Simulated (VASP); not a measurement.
# Al3GaN4 (P1) in VASP: single point with PBEsol

Aim: the single point of Al3GaN4 with PBEsol.

Program: VASP 6.6.1. These are calculated values, not measurements. Logs are shortened: lines on timing, memory, paths and dates and some standing lists are left out, and cuts for length are marked.

### Step 1. The cell of the first run

The typed cell holds 64 atoms: a = 8.815 Å, b = 8.815 Å, c = 8.815 Å, α = 90.00°, β = 90.00°, γ = 90.00°.

### Step 2. Single point, PBEsol

INCAR

```
SYSTEM = Al3GaN4
  PREC = Accurate
  ENCUT = 600
  EDIFF = 1E-6
  ISMEAR = -1
  SIGMA = 0.05
  LREAL = Auto
  LASPH = .TRUE.
  NELM = 120
  ALGO = Normal
  ISIF = 2
  LWAVE = .FALSE.
  LCHARG = .FALSE.
  GGA = PS
  ISYM = 0
  NBANDS = 206
  GGA_COMPAT = .FALSE.
```

KPOINTS

```
Automatic mesh
0
Gamma
  1 1 1
  0.25 0.25 0.25
```

POSCAR

```
Al3GaN4
1.0
    8.8150581226      0.0000000000      0.0000000000
    0.0000000000      8.8150581226      0.0000000000
    0.0000000000      0.0000000000      8.8150581226
Al Ga N
24 8 32
Direct
    0.0012010000      0.0000720000      0.0007670000
    0.0011860000      0.0001020000      0.5000760000
    0.9999090000      0.5001400000      0.0007830000
    0.4978300000      0.9998000000      0.4990040000
    0.4993090000      0.4999450000      0.0020250000
    0.4993570000      0.5001740000      0.4988000000
    0.2491690000      0.2502210000      0.0013880000
    0.2499130000      0.2484450000      0.4998160000
    0.2488010000      0.7500720000      0.0013300000
    0.2504600000      0.7512880000      0.4993160000
    0.7502000000      0.2512600000      0.0013960000
    0.7490340000      0.2502550000      0.4994640000
    0.2495710000      0.9994590000      0.2513020000
    0.2483140000      0.9991270000      0.7496260000
    0.2508950000      0.5008520000      0.2495940000
    0.7495610000      0.0007100000      0.2510700000
    0.7481380000      0.4991690000      0.2500780000
    0.7495410000      0.4995070000      0.7509440000
    0.0000360000      0.2495330000      0.7509180000
    0.0013230000      0.7507040000      0.2498730000
    0.0008840000      0.7505730000      0.7514670000
    0.4991370000      0.2507440000      0.2513130000
    0.4980230000      0.7493440000      0.2510540000
    0.4979690000      0.7493430000      0.7495590000
    0.9998580000      0.5001760000      0.5005460000
    0.4981720000      0.0003400000      0.0024370000
    0.7506000000      0.7487850000      0.0018960000
    0.7488660000      0.7502780000      0.4996980000
    0.2497470000      0.5008910000      0.7516020000
    0.7511390000      0.0011660000      0.7501460000
    0.9998980000      0.2495600000      0.2499100000
    0.4995570000      0.2509170000      0.7500130000
    0.1284400000      0.1218350000      0.1234280000
    0.1247380000      0.1255360000      0.6253160000
    0.1247850000      0.6248770000      0.1255290000
    0.1253960000      0.6317120000      0.6254640000
    0.6277090000      0.1288800000      0.1287070000
    0.6240990000      0.1245920000      0.6193570000
    0.6212180000      0.6226440000      0.1294910000
    0.6215650000      0.6217690000      0.6281430000
    0.3746260000      0.3747910000      0.1255350000
    0.3738090000      0.3756990000      0.6194320000
    0.3710460000      0.8718380000      0.1294370000
    0.3746480000      0.8755710000      0.6252370000
    0.8723040000      0.3786710000      0.1234870000
    0.8717850000      0.3716690000      0.6282400000
    0.8780630000      0.8788730000      0.1287650000
    0.8810980000      0.8748150000      0.6254290000
    0.3742710000      0.1250190000      0.3748590000
    0.3685590000      0.1253550000      0.8750270000
    0.3744830000      0.6254920000      0.3758950000
    0.3777150000      0.6283090000      0.8799240000
    0.8725140000      0.1224470000      0.3789410000
    0.8778610000      0.1282410000      0.8798710000
    0.8744540000      0.6248900000      0.3686450000
    0.8784170000      0.6223270000      0.8722890000
    0.1308860000      0.3751580000      0.3751580000
    0.1221380000      0.3724580000      0.8788150000
    0.1251240000      0.8755480000      0.3756320000
    0.1249600000      0.8750040000      0.8761920000
    0.6248460000      0.3754730000      0.3757060000
    0.6270820000      0.3781160000      0.8792750000
    0.6208240000      0.8779520000      0.3718910000
    0.6219960000      0.8724530000      0.8728740000
```

Potentials or basis: VASP PAW PBE potentials, release 64 (Al, Ga_d, N).

Run with:

```
$ cat potpaw_PBE.64/Al/POTCAR potpaw_PBE.64/Ga_d/POTCAR potpaw_PBE.64/N/POTCAR > POTCAR
$ mpirun -np 1 vasp_std > vasp.out
```

OUTCAR:

```text
SYSTEM = Al3GaN4
   PREC = Accurate
   ENCUT = 600
   EDIFF = 1E-6
   ISMEAR = -1
   LREAL = Auto
   LASPH = .TRUE.
   NELM = 120
   ISIF = 2
   GGA = PS
   ISYM = 0

 ion  position               nearest neighbor table
   1  0.001  0.000  0.001-  33 1.89  47 1.90  54 1.90  60 1.90   9 3.10   7 3.10  14 3.11  20 3.11
                            31 3.11  21 3.11  13 3.11  19 3.11  30 3.12  27 3.13  16 3.13  11 3.13
   2  0.001  0.000  0.500-  48 1.89  53 1.89  59 1.90  34 1.90  14 3.10   8 3.10  13 3.10  10 3.10
                            20 3.11  31 3.11  30 3.12  19 3.12  16 3.12  21 3.12  28 3.13  12 3.13
   3  1.000  0.500  0.001-  45 1.89  58 1.89  56 1.89  35 1.91  27 3.10  11 3.11   9 3.11  29 3.11
                             7 3.11  20 3.11  31 3.11  21 3.12  15 3.12  18 3.12  19 3.12  17 3.12
   4  0.498  1.000  0.499-  38 1.89  63 1.89  49 1.90  44 1.90  10 3.09  13 3.09   8 3.10  23 3.11
                            22 3.11  16 3.11  14 3.12  28 3.12  24 3.12  12 3.13  32 3.13
   5  0.499  0.500  0.002-  39 1.89  52 1.89  62 1.90  41 1.90  15 3.09  17 3.10  23 3.11  22 3.11
                            11 3.11   7 3.12  29 3.12  27 3.12   9 3.12  32 3.12  18 3.12  24 3.13
   6  0.499  0.500  0.499-  42 1.89  51 1.90  40 1.90  61 1.90  22 3.10  23 3.10  17 3.10  15 3.10
                            12 3.11  28 3.11  24 3.12  10 3.12  32 3.12   8 3.12  18 3.13  29 3.13
   7  0.249  0.250  0.001-  50 1.89  33 1.89  58 1.89  41 1.90  31 3.10   1 3.10  15 3.11  26 3.11
                             3 3.11  19 3.11   5 3.12  22 3.12  29 3.12  13 3.12  32 3.13  14 3.13
   8  0.250  0.248  0.500-  57 1.89  42 1.89  49 1.90  34 1.90   4 3.10   2 3.10  13 3.10  22 3.10
                            14 3.11  32 3.12  31 3.12  19 3.12   6 3.12  25 3.13  15 3.13
   9  0.249  0.750  0.001-  43 1.89  52 1.89  35 1.90  60 1.90  20 3.09  15 3.10   1 3.10  21 3.10
[... 15 lines left out ...]
  17  0.748  0.499  0.250-  55 1.89  39 1.89  45 1.89  61 1.90  11 3.10   5 3.10  22 3.10   6 3.10
                            27 3.10  12 3.11  23 3.12  28 3.12   3 3.12  31 3.13  25 3.13  20 3.15
  18  0.750  0.500  0.751-  62 1.89  46 1.90  40 1.90  56 1.90  32 3.11  11 3.11   3 3.12  27 3.12
                            19 3.12  25 3.12  12 3.12   5 3.12  24 3.13  28 3.13   6 3.13  21 3.13
  19  0.000  0.250  0.751-  54 1.90  58 1.90  46 1.90  34 1.90  30 3.10  14 3.11   1 3.11   7 3.11
                             2 3.12  11 3.12  18 3.12   3 3.12   8 3.12  25 3.12  29 3.12  12 3.13
  20  0.001  0.751  0.250-  55 1.89  47 1.90  35 1.90  59 1.91   9 3.09  13 3.10   1 3.11  10 3.11
                            27 3.11  15 3.11   2 3.11   3 3.11  25 3.12  16 3.13  28 3.13  17 3.15
  21  0.001  0.751  0.751-  36 1.88  48 1.88  56 1.89  60 1.90  14 3.09   9 3.10  29 3.11   1 3.11
                             3 3.12  30 3.12  27 3.12   2 3.12  25 3.12  10 3.13  18 3.13  28 3.14
  22  0.499  0.251  0.251-  37 1.90  49 1.90  41 1.91  61 1.91   6 3.10  17 3.10   8 3.10  12 3.10
                            15 3.11   5 3.11   4 3.11  26 3.11   7 3.12  16 3.12  13 3.12  11 3.12
  23  0.498  0.749  0.251-  43 1.89  39 1.89  51 1.89  63 1.90  15 3.09  10 3.09   6 3.10   4 3.11
                             5 3.11  13 3.11   9 3.11  28 3.11  26 3.11  17 3.12  27 3.13  16 3.13
  24  0.498  0.749  0.750-  64 1.89  52 1.89  40 1.90  44 1.90  29 3.10  10 3.10  14 3.11   6 3.12
                            28 3.12   9 3.12   4 3.12  18 3.13   5 3.13  26 3.14
  25  1.000  0.500  0.501-  57 1.94  36 1.94  55 1.94  46 1.96  18 3.12  12 3.12  19 3.12  20 3.12
                            21 3.12  10 3.13   8 3.13  15 3.13  17 3.13
  26  0.498  0.000  0.002-  64 1.94  50 1.94  43 1.95  37 1.96  13 3.10   7 3.11  22 3.11  23 3.11
                             9 3.11  16 3.12  14 3.13  11 3.13  24 3.14
  27  0.751  0.749  0.002-  64 1.94  39 1.95  56 1.95  47 1.96  17 3.10   3 3.10  20 3.11   5 3.12
[... 274 lines left out ...]
   LRPA    =     F    only Hartree local field effects (RPA)
 non-spin polarized calculation
  energy-cutoff  :      600.00
  volume of cell :      684.98
 maximum number of plane-waves:     22877
 NGX is ok and might be reduce to    70
   NGX = 35   NGY = 35   NGZ = 35

 number of electron     336.0000075 magnetization

 Free energy of the ion-electron system (eV)
  ---------------------------------------------------
  ext. energy  EPLUGINS =         0.00000000
  ---------------------------------------------------
  free energy    TOTEN  =      -479.63793463 eV

  energy without entropy =     -479.63793463  energy(sigma->0) =     -479.63793463

 E-fermi :   6.8361     XC(G=0): -11.3265

 val. band max:        5.6304720531   @ k =  -0.2500  -0.2500   0.2500
 cond. band min:       9.6895986281   @ k =   0.2500   0.2500   0.2500
 fundamental gap:      4.0591265750
 Fermi energy:         6.8360510554

 k-point     1 :       0.2500    0.2500    0.2500
  band No.  band energies     occupation
      1      -9.3406      2.00000
      2      -8.8980      2.00000
      3      -8.8543      2.00000
      4      -8.8308      2.00000
      5      -8.6337      2.00000
      6      -8.5564      2.00000
[... 721 lines left out ...]
    179      11.2949      0.00000
    180      11.3253      0.00000
 [bands above 180 left out]

------------------------ aborting loop because EDIFF is reached ----------------------------------------

  FORCE on cell =-STRESS in cart. coord.  units (eV):
  Direction    XX          YY          ZZ          XY          YZ          ZX
  --------------------------------------------------------------------------------------
  -------------------------------------------------------------------------------------
  Total       -1.0339505     -0.8741868     -1.0302007     -0.3795027     -0.2857218     -0.3706833
  in kB       -2.4184370     -2.0447457     -2.4096661     -0.8876667     -0.6683107     -0.8670378
  external PRESSURE =      -2.2909496 kB  Pullay stress =       0.0000000 kB

 VOLUME and BASIS-vectors are now :
 -----------------------------------------------------------------------------
  energy-cutoff  :      600.00
  volume of cell :      684.98
      direct lattice vectors                 reciprocal lattice vectors
     8.815058123  0.000000000  0.000000000     0.113442247  0.000000000  0.000000000
     0.000000000  8.815058123  0.000000000     0.000000000  0.113442247  0.000000000
     0.000000000  0.000000000  8.815058123     0.000000000  0.000000000  0.113442247

 POSITION                                       TOTAL-FORCE (eV/Angst)
 -----------------------------------------------------------------------------------
      0.01059      0.00063      0.00676         0.017569      0.021464      0.013688
      0.01045      0.00090      4.40820         0.016419      0.036699      0.023123
      8.81426      4.40876      0.00690         0.013408      0.023097      0.037145
      4.38840      8.81330      4.39875         0.020068      0.019899      0.012093
      4.40144      4.40704      0.01785         0.022200      0.026391      0.021763
      4.40186      4.40906      4.39695         0.024266      0.025248      0.026895
[... 56 lines left out ...]
      5.47260      7.73920      3.27824        -0.014122     -0.008708     -0.012244
      5.48293      7.69072      7.69444         0.021787      0.024269      0.015050
 -----------------------------------------------------------------------------------
    total drift:                                0.013029     -0.012838     -0.023318

  FREE ENERGIE OF THE ION-ELECTRON SYSTEM (eV)
  ---------------------------------------------------
  free  energy   TOTEN  =      -479.6379346329 eV

  energy  without entropy=     -479.6379346328  energy(sigma->0) =     -479.63793463
```

Wall time 50 min (1 thread of Intel Xeon 8259CL, shared host); peak memory 0.98 GiB.

What came out:

```
Free energy            : -479.6379 eV
Pressure               : -0.2 GPa
Largest force          : 0.066 eV/Å
Band gap on the k mesh : 4.06 eV
```

Forces on the atoms (eV/Å):
```
Al   0.018  0.021  0.014
Al   0.016  0.037  0.023
Al   0.013  0.023  0.037
Al   0.020  0.020  0.012
Al   0.022  0.026  0.022
Al   0.024  0.025  0.027
Al   0.020  0.022  0.032
Al   0.012  0.024  0.017
Al   0.015  0.036  0.023
Al   0.015  0.034  0.029
Al   0.025  0.017  0.018
Al   0.031  0.015  0.023
Al   0.022  0.036  0.017
Al   0.009  0.019  0.015
Al   0.011  0.026  0.024
Al   0.022  0.018  0.022
Al   0.031  0.023  0.012
Al   0.025  0.021  0.016
Al   0.012  0.011  0.021
Al   0.011  0.027  0.032
Al   0.023  0.038  0.032
Al   0.019  0.017  0.016
Al   0.029  0.036  0.019
Al   0.017  0.022  0.015
Ga  -0.005  0.008 -0.005
Ga   0.009  0.002 -0.006
Ga  -0.002  0.016 -0.006
Ga   0.006 -0.002 -0.008
Ga   0.009  0.003 -0.001
Ga  -0.003  0.002  0.014
Ga   0.002 -0.001  0.001
Ga   0.001 -0.001  0.002
N   -0.008 -0.016 -0.014
N   -0.014 -0.023 -0.021
N   -0.011 -0.030 -0.031
N   -0.017 -0.031 -0.020
N   -0.035 -0.027 -0.025
N   -0.002  0.005  0.002
N   -0.019 -0.030 -0.006
N   -0.020 -0.016 -0.005
N   -0.018 -0.019 -0.026
N    0.009  0.001  0.005
N   -0.012 -0.026 -0.009
N   -0.021 -0.037 -0.019
N   -0.021 -0.012 -0.013
N   -0.009 -0.001 -0.009
N   -0.030 -0.037 -0.032
N   -0.016 -0.025 -0.023
N   -0.023 -0.026 -0.024
N    0.005  0.001  0.006
N   -0.029 -0.035 -0.027
N   -0.038 -0.040 -0.037
N   -0.012 -0.013 -0.013
N   -0.026 -0.028 -0.032
N    0.008  0.006  0.016
N   -0.005 -0.012 -0.014
N   -0.013 -0.026 -0.016
N   -0.005 -0.003 -0.022
N   -0.019 -0.042 -0.024
N   -0.021 -0.036 -0.024
N   -0.034 -0.026 -0.025
N   -0.034 -0.031 -0.029
N   -0.014 -0.009 -0.012
N    0.022  0.024  0.015
```

Levels at points of the mesh, in eV from the valence-band top:
```tsv
k point	band 164	band 165	band 166	band 167	band 168	band 169	band 170	band 171	band 172	band 173
(0.25, 0.25, 0.25)	-0.34	-0.28	-0.27	-0.04	0.00	4.06	4.07	4.07	4.38	5.30
```

Caveat: the PAW data sets were made with another functional, which shifts forces and pressure a little; a shifted mesh leaves out Γ, where band edges can lie.
